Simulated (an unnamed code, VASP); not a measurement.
**Cross-check of ZnSe (ZnSe, zinc blende or diamond type, a = 5.653 A) between VASP and the unnamed code**

Aim: how closely do two programs agree when they are given the same cell, functional and k mesh? The cell is taken from a series of runs on this material, whose earlier steps may have relaxed, scaled, displaced or heated it; both programs get it as it stands.

Method: plane waves, with VASP 6.6.1 beside it; LDA, in the unnamed code.

### 1. The starting structure

Symmetry: F-43m, No. 216, cubic system. Conventional cell: a = 5.653 Å, b = 5.653 Å, c = 5.653 Å, α = 90.00°, β = 90.00°, γ = 90.00°. Nearest to Zn lie 4 Se at 2.45 Å. Nearest to Se lie 4 Zn at 2.45 Å. Farther neighbours and most contacts between anions are not listed.

As a file:

```cif
data_structure
_symmetry_space_group_name_H-M 'P 1'
_symmetry_Int_Tables_number 1
_cell_length_a 3.9973
_cell_length_b 3.9973
_cell_length_c 5.6530
_cell_angle_alpha 90.000
_cell_angle_beta 90.000
_cell_angle_gamma 90.000
_cell_volume 90.32
loop_
_atom_site_label
_atom_site_type_symbol
_atom_site_fract_x
_atom_site_fract_y
_atom_site_fract_z
_atom_site_occupancy
Zn1 Zn 0.00000 0.00000 0.00000 1
Zn2 Zn 0.50000 0.50000 0.50000 1
Se3 Se 0.50000 0.00000 0.25000 1
Se4 Se 0.00000 0.50000 0.75000 1
```

### 2. VASP: single point, LDA

A single point takes one fixed geometry, so differences don't come from the geometry; what else differs is listed under the comparison.

Lines of VASP's logs that name or quote its potential files are left out.

Contents of INCAR:

```
SYSTEM = ZnSe
PREC = Accurate
ENCUT = 400
EDIFF = 1E-06
NELM = 120
ISMEAR = 0
SIGMA = 0.01
LREAL = .FALSE.
ALGO = Normal
GGA = PW92
NBANDS = 24
LORBIT = 11
LWAVE = .FALSE.
LCHARG = .FALSE.
ISIF = 2
LASPH = .TRUE.
GGA_COMPAT = .FALSE.
EFERMI = MIDGAP
```

Contents of POSCAR:

```
ZnSe
1.0
    3.9972746340      0.0000000000      0.0000000000
    0.0000000000      3.9972746340      0.0000000000
    0.0000000000      0.0000000000      5.6530000000
Zn Se
2 2
Direct
    0.0000000000      0.0000000000      0.0000000000
    0.5000000000      0.5000000000      0.5000000000
    0.5000000000      0.0000000000      0.2500000000
    0.0000000000      0.5000000000      0.7500000000
```

Contents of KPOINTS:

```
Automatic mesh
0
Gamma
6 6 6
0 0 0
```

PAW data sets: Zn and Se (LDA family, release 64).

Run with:

```
$ mpirun -np 1 vasp_std
```

Numbers of over 12 decimals in the logs are rounded to 6 here.

Output:

```text
[banner, memory and clock lines left out]
running    1 mpi-ranks, on    1 nodes
 distrk:  each k-point on    1 cores,    1 groups
 distr:  one band on    1 cores,    1 groups

 POSCAR found type information on POSCAR ZnSe
 POSCAR found :  2 types and       4 ions
|                                                                             |
|               ----> ADVICE to this user running VASP <----                  |
|                                                                             |
|     You enforced a specific xc type in the INCAR file but a different       |
|     [... a line on the potential file left out ...]
|     I HOPE YOU KNOW WHAT YOU ARE DOING!                                     |
|                                                                             |

 LDA part: xc-table for (Slater(with rela. corr.)+PW92), standard interpolation
 POSCAR, INCAR and KPOINTS ok, starting setup
 FFT: planning ... GRIDC
 FFT: planning ... GRID_SOFT
 FFT: planning ... GRID
 WAVECAR not read
 entering main loop
       N       E                     dE             d eps       ncg     rms          rms(c)
DAV:   1     0.199977956050E+03    0.19998E+03   -0.14950E+04  1920   0.145E+03
DAV:   2     0.104166533528E+01   -0.19894E+03   -0.19237E+03  2112   0.308E+02
DAV:   3    -0.150790724980E+02   -0.16121E+02   -0.16054E+02  2392   0.941E+01
DAV:   4    -0.153150095897E+02   -0.23594E+00   -0.23587E+00  2112   0.119E+01
DAV:   5    -0.153169010799E+02   -0.18915E-02   -0.18914E-02  2432   0.977E-01    0.687E+00
DAV:   6    -0.147386359703E+02    0.57827E+00   -0.14382E+00  2672   0.324E+01    0.519E+00
DAV:   7    -0.147089455170E+02    0.29690E-01   -0.75512E-01  2080   0.553E+00    0.200E+00
DAV:   8    -0.147015941889E+02    0.73513E-02   -0.15426E-02  2200   0.143E+00    0.585E-01
DAV:   9    -0.147003595484E+02    0.12346E-02   -0.44500E-03  2672   0.106E+00    0.102E-01
DAV:  10    -0.147003701606E+02   -0.10612E-04   -0.26127E-04  2408   0.246E-01    0.517E-02
DAV:  11    -0.147003835215E+02   -0.13361E-04   -0.54151E-05  2184   0.606E-02    0.666E-03
DAV:  12    -0.147003822212E+02    0.13003E-05   -0.12260E-05  2608   0.693E-02    0.260E-03
DAV:  13    -0.147003822210E+02    0.15552E-09   -0.11987E-06  1264   0.176E-02
   1 F= -.14700382E+02 E0= -.14700382E+02  d E =0.000000E+00
```

From OUTCAR (step 2):

```text
ion  position               nearest neighbor table
   1  0.000  0.000  0.000-   3 2.45   4 2.45   4 2.45   3 2.45
   2  0.500  0.500  0.500-   3 2.45   4 2.45   3 2.45   4 2.45
   3  0.500  0.000  0.250-   1 2.45   2 2.45   2 2.45   1 2.45
   4  0.000  0.500  0.750-   1 2.45   2 2.45   1 2.45   2 2.45

  LATTYP: Found a simple tetragonal cell.
 ALAT       =     3.9972746340
 C/A-ratio  =     1.4142135624

 Subroutine GETGRP returns: Found  8 space group operations
 (whereof  8 operations were pure point group operations)

The static configuration has the point symmetry D_2d.

 Found     40 irreducible k-points:

   k-points           NKPTS =     40   k-points in BZ     NKDIM =     40   number of bands    NBANDS=     24

   dimension x,y,z NGX =    28 NGY =   28 NGZ =   40
   dimension x,y,z NGXF=    56 NGYF=   56 NGZF=   80

   ENCUT  =  400.0 eV  29.40 Ry    5.42 a.u.   6.52  6.52  9.22*2*pi/ulx,y,z

   NELECT =      36.0000    total number of electrons

 k-points in reciprocal lattice and weights: Automatic mesh
   0.00000000  0.00000000  0.00000000       0.005
   0.16666667  0.00000000  0.00000000       0.019
   0.33333333  0.00000000  0.00000000       0.019
   0.50000000  0.00000000  0.00000000       0.009
   0.16666667  0.16666667  0.00000000       0.019
   0.33333333  0.16666667  0.00000000       0.037
   0.50000000  0.16666667  0.00000000       0.019
   0.33333333  0.33333333  0.00000000       0.019
   0.50000000  0.33333333  0.00000000       0.019
[...]
0.50000000  0.33333333  0.50000000       0.019
   0.50000000  0.50000000  0.50000000       0.005

 average (electrostatic) potential at core
       1 -38.1565       2 -38.1565       3 -62.1313       4 -62.1313

 E-fermi :   2.1296

 k-point     1 :       0.0000    0.0000    0.0000
  band No.  band energies     occupation
    ...
     14      -0.6504      2.00000
     15      -0.6504      2.00000
     16       1.5795      2.00000
     17       1.5803      2.00000
     18       1.5803      2.00000
     19       2.6789      0.00000
     20       4.3727      0.00000
     21       4.9061      0.00000
     22       7.2816      0.00000
     23       7.2816      0.00000
    ...

 k-point     2 :       0.1667    0.0000    0.0000
  band No.  band energies     occupation
    ...
     14      -1.2610      2.00000
     15      -0.4660      2.00000
     16       0.1269      2.00000
     17       1.1478      2.00000
     18       1.4937      2.00000
     19       3.9091      0.00000
     20       4.7665      0.00000
     21       5.9874      0.00000
     22       7.0234      0.00000
     23       7.4719      0.00000
    ...

 k-point     3 :       0.3333    0.0000    0.0000
  band No.  band energies     occupation
    ...
     14      -1.6529      2.00000
     15      -1.5043      2.00000
     16       0.0240      2.00000
     17       0.0852      2.00000
     18       1.1895      2.00000
     19       5.0463      0.00000
     20       5.2756      0.00000
     21       7.2149      0.00000
     22       7.8228      0.00000
     23       7.9956      0.00000
    ...

  Total       -1.6320050     -1.6320050     -1.6637528      0.0000000      0.0000000      0.0000000
  in kB      -28.9484356    -28.9484356    -29.5115780      0.0000000      0.0000000      0.0000000
  external PRESSURE =     -29.1361497 kB  Pullay stress =       0.0000000 kB

  energy-cutoff  :      400.00
  volume of cell :       90.32
      direct lattice vectors                 reciprocal lattice vectors
     3.997274634  0.000000000  0.000000000     0.250170452  0.000000000  0.000000000
     0.000000000  3.997274634  0.000000000     0.000000000  0.250170452  0.000000000
     0.000000000  0.000000000  5.653000000     0.000000000  0.000000000  0.176897223

 POSITION                                       TOTAL-FORCE (eV/Angst)
 -----------------------------------------------------------------------------------
      0.00000      0.00000      0.00000         0.000000      0.000000      0.000000
      1.99864      1.99864      2.82650         0.000000      0.000000     -0.000000
      1.99864      0.00000      1.41325        -0.000000     -0.000000      0.000000
      0.00000      1.99864      4.23975        -0.000000     -0.000000      0.000000
 -----------------------------------------------------------------------------------
    total drift:                                0.000000      0.000000      0.000000

  FREE ENERGIE OF THE ION-ELECTRON SYSTEM (eV)
  ---------------------------------------------------
  free  energy   TOTEN  =       -14.7003822210 eV

  energy  without entropy=      -14.7003822210  energy(sigma->0) =      -14.70038222

 total charge
# of ion       s       p       d       tot
------------------------------------------
    1        0.548   0.460   9.784  10.792
    2        0.548   0.460   9.784  10.792
    3        1.442   2.416   0.031   3.889
    4        1.442   2.416   0.031   3.889
--------------------------------------------------
tot          3.980   5.752  19.629  29.361

[... 3 further parts left out ...]
```

The run ends at a pressure of -2.91 GPa.

### 3. The unnamed code: single point, LDA

The unnamed code runs on its default PAW (the set named soft_2) files.

The same cell, functional (in two slightly different forms) and mesh now go to the unnamed code, which takes its cutoff from its data sets.

Contents of input.yaml:

```yaml
crystal:
  lattice:
    - [3.997274634, 0.0, 0.0]
    - [0.0, 3.997274634, 0.0]
    - [0.0, 0.0, 5.653]
  atoms:
    - { symbol: Zn, position: [0.0, 0.0, 0.0] }
    - { symbol: Se, position: [0.5, 0.0, 0.25] }
    - { symbol: Zn, position: [0.5, 0.5, 0.5] }
    - { symbol: Se, position: [0.0, 0.5, 0.75] }
kpoints:
  mp_grid: { grid: [6, 6, 6] }
hamiltonian:
  xc: lda
scf:
  occupations: { method: fixed }
  convergence: { dr2_threshold: 1.0e-09 }
output:
  transmission:
    leads: [[0, 0]]
    kpoints: [[0, 0], [0.5, 0], [0.5, 0.5], [0.25, 0]]
    e_range: [-2.04, 4.93]
    de: 0.17
```

Run with:

```
$ dft run input.yaml --threads 2 --pin off --max-ram 4096MiB --backend cpu --events-out ev --progress --plain --runs-dir out
```

Output:

```text
Engine: dft, x86_64-unknown-linux-gnu
Pseudopotentials: kind: paw
Pseudopotential: Zn, paw, valence charge 12, recommended cutoff 420 eV (normal), Zn.paw
Pseudopotential: Se, paw, valence charge 16, recommended cutoff 420 eV (normal), Se.paw
Functional definition: SPW92
  exchange = slater_x
  correlation = pw_c
Crystal: 4 atoms, lattice volume = 90.325 Å³
Basis set: ecut = 420 eV, 1787 PW (Γ)
Bands: 34, of which v1, the nominal top of the filled ones, is band 28 counted from 1 (27 counted from 0)
Symmetry: 16 space group operations
Space group: F-43m (ITA 216), of the structure as read, at distance tolerance 4.5e-5 Å
k-points: 40 of 216 (time reversal used)
Non-local potential: Zn, projectors of the file, l = 0: 2, l = 1: 2, l = 2: 3, l = 3: 1
Non-local potential: Se, projectors of the file, l = 0: 2, l = 1: 2, l = 2: 3, l = 3: 1
PAW form: soft (Blöchl's): semilocal exchange-correlation on the pseudo side does not see the compensation charge
PAW frozen core: Zn, regenerated for the run's functional, and the local potential with it (the file was generated under x = pbe(κ = 0.804, μ = 0.219515), c = pbe(β = 0.066725))
PAW frozen core: Se, regenerated for the run's functional, and the local potential with it (the file was generated under x = pbe(κ = 0.804, μ = 0.219515), c = pbe(β = 0.066725))
PAW one-centre angular grid: Zn, 590 points (default); XC on 64 Gauss nodes
PAW one-centre angular grid: Se, 590 points (default); XC on 64 Gauss nodes
Initial density: superposition of atomic densities (neutral atoms: chi_scale 0, normalization atom), corrected by the library's trained network
Initial wavefunctions: pseudopotential atomic-orbital guess
Functional: x = slater, c = lda
SCF iter   1: F=—  HF=-17261.663863 eV  |F-HF|=—  |Δ(HF+E_count)|=         —  Δρ=5.33e-3  dr2=1.52e-2  ethr=1.77e-3  ⟨swp⟩=5.0  Hψ=5028  notcnv=0  defer=147
preconditioner: auto → Resta (q_TF=auto, 2.519 Å⁻¹)  ε∞=5.4  [insulator: Δε(μ)=1.026 eV  Ē_g=11.121 eV  n_scr=28 (ndim 8)  ℏωp=23.4 eV  f_vac=0.116  ε∞_Penn≈5.4]
SCF iter   2: F=—  HF=-17261.659790 eV  |F-HF|=—  |Δ(HF+E_count)|=   4.07e-3  Δρ=2.46e-3  dr2=4.51e-3  ethr=2.71e-5  ⟨swp⟩=2.0  Hψ=2400  notcnv=0  defer=160
SCF iter   3: F=—  HF=-17261.659204 eV  |F-HF|=—  |Δ(HF+E_count)|=   5.86e-4  Δρ=1.72e-3  dr2=1.31e-3  ethr=8.06e-6  ⟨swp⟩=2.0  Hψ=2006  notcnv=0  defer=160
SCF iter   4: F=—  HF=-17261.658714 eV  |F-HF|=—  |Δ(HF+E_count)|=   4.90e-4  Δρ=3.04e-4  dr2=7.52e-5  ethr=2.34e-6  ⟨swp⟩=2.0  Hψ=2006  notcnv=0  defer=158
SCF iter   5: F=—  HF=-17261.658722 eV  |F-HF|=—  |Δ(HF+E_count)|=   8.31e-6  Δρ=1.01e-4  dr2=1.08e-5  ethr=1.34e-7  ⟨swp⟩=2.0  Hψ=1950  notcnv=0  defer=74
SCF iter   6: F=—  HF=-17261.658726 eV  |F-HF|=—  |Δ(HF+E_count)|=   4.16e-6  Δρ=1.92e-5  dr2=4.77e-7  ethr=1.93e-8  ⟨swp⟩=2.5  Hψ=1940  notcnv=0  defer=74
SCF iter   7: F=—  HF=-17261.658727 eV  |F-HF|=—  |Δ(HF+E_count)|=   9.90e-7  Δρ=6.86e-6  dr2=4.73e-8  ethr=8.52e-10  ⟨swp⟩=2.0  Hψ=2406  notcnv=0  defer=74
SCF iter   8: F=—  HF=-17261.658727 eV  |F-HF|=—  |Δ(HF+E_count)|=   3.21e-8  Δρ=1.14e-6  dr2=1.30e-9  ethr=8.44e-11  ⟨swp⟩=2.0  Hψ=2406  notcnv=0  defer=74
SCF iter   9: F=-17261.658727 eV  HF=-17261.658727 eV  |F-HF|=1.09e-11  |Δ(HF+E_count)|=  4.69e-10  Δρ=3.68e-7  dr2=1.74e-10  ethr=1.79e-12  ⟨swp⟩=7.5  Hψ=4598  notcnv=0
SCF 1 converged in 9 iterations: F = -17261.658727 eV  dr2 = 1.74e-10
  greatest PAW one-centre occupation: 1.000 electrons in one spin orbital (limit 2), on the Se atom at site 3 (counted from 0), in its partial waves of l = 2
transmission: 8 of 32 steps passed
transmission: 16 of 32 steps passed
transmission: 24 of 32 steps passed
transmission: 32 of 32 steps passed
SCF converged after 9 iterations
Free energy (F): -17261.658727 eV
Harris-Foulkes:  -17261.658727 eV  (|F-HF|=1.09e-11)
Internal energy: -17261.658727 eV  (E = F + TS)
E sigma→0 (E₀):  -17261.658727 eV
Fermi energy:    6.561105 eV
--- Per-component energies (eV) ---
  E_band       = -783.509797
  E_kinetic    = 501.955767
  E_local      = -8784.202862  (includes V_loc(G=0)·N_el)
  E_nonlocal   = 55.488170
  E_hartree    = 4058.518192
  E_xc         = -478.090502
  E_vxc        = -303.909727  (∫ρ·V_xc dr)
  E_paw        = -7166.934206  (= ΣΔE_a)
  E_vpaw       = -369.874973  (= ΣTr[D̂ρ^β])
  E_aug_tail   = -0.001847  (compensation charges beyond the density's cutoff)
  E_ewald      = -5455.940446
  E_core_change = 7.549007  (= ΣΔE_core)
  E_smearing   = -0.000000  (= −TS)
  E_closure    = 0.000000  (closes the sum)
  Σ components = -17261.658727   (vs F -17261.658727, Δ=0.00e0)
--- Band table (eV; the first three rows and the last of 40) ---
  k-point 0: bands = [... 24 lower, 4.3328, 6.5604, 6.5611, 6.5611, 7.6231, 9.3579, 9.8870, 12.2747, ... 2 higher]
  k-point 1: bands = [... 24 lower, 4.4507, 5.7248, 6.3524, 6.3524, 8.5193, 9.4723, 10.0232, 11.8701, ... 2 higher]
  k-point 2: bands = [... 24 lower, 4.7852, 4.7852, 5.8546, 5.8546, 9.7027, 9.8121, 10.3403, 11.0949, ... 2 higher]
  k-point 39: bands = [... 24 lower, 3.7302, 3.7302, 3.8283, 3.8283, 11.9077, 11.9077, 12.0413, 12.0413, ... 2 higher]
--- Transmission ---
  basis      : 137 plane waves across, 8 finite elements along
  points     : 4, as listed
  energies   : 42 from -2.040000 to 4.930000 eV about the Fermi level, 0.170000 eV apart; the leads are filled to 0.530995 eV, and channels, transmission and decay are at 0.510000 eV
  crystal 0  : Se2Zn2, at the sites [0, 0], period 5.6530 Å: whole cells are its period
    offset         : up to 0.0000 Å between an atom of the period and one for which it stands
    channels       : 0.000000e0 a spin
    conductance    : none, the energies end too early or step too widely for 300 K: set another output.transmission.e_range or a lower de, or, where they end at an eighth of basis.ecutwfc, a higher one
    slowest decay  : 0.0753 /Å at (0.0000, 0.0000)
```

Elapsed: 20 s, on 2 threads of AMD EPYC 9R14 (Zen 4), shared host; peak memory 0.53 GiB.

### 4. Differences

Known differences besides the potentials themselves: fixed occupations in the unnamed code, narrow Gaussian smearing in VASP; the data sets hold 56 valence electrons in the unnamed code (on its default PAW (the set named soft_2) files) and 36 in VASP; the cutoff is 420 eV in the unnamed code and 400 eV in VASP; VASP's log shows a relativistic correction to its local exchange, the unnamed code's none. Total energies have different zeros and are not compared.

Both answers:

```csv
quantity,unnamed code,VASP,difference
gap on the k mesh (eV),1.062,1.099,-0.037
```

A gap on the mesh is an upper bound, since the band edges may lie between its points.

### 5. What came out

| Property | Result |
| --- | --- |
| difference in gap on the k mesh (single point, LDA) | -0.037 eV |

**Reading.** The difference in gap on the k mesh is -0.037 eV (single point, LDA), within the 0.08 eV picked in this series as the mark of a large difference. The data sets hold unlike numbers of valence electrons (56 in the unnamed code and 36 in VASP), so part of the differences may come from the potentials. Such differences can come from data sets, numerical settings and the points named under the comparisons, not from the functional's error against experiment.

[Lines on the potential files, build, host, timing and source positions are cut from VASP's logs without a mark.]

[Logs are printed without paths, hosts, clocks, repeated set-up lines and the standing remarks that a program may print on its own settings, such as how far it seeks lower states.]

[Hosts, paths, dates, database ids (printed as entryN), source tags and the programs' standing remarks are cut or masked in the printed files.]

[VASP runs that did not converge can be left out without a line of their own.]
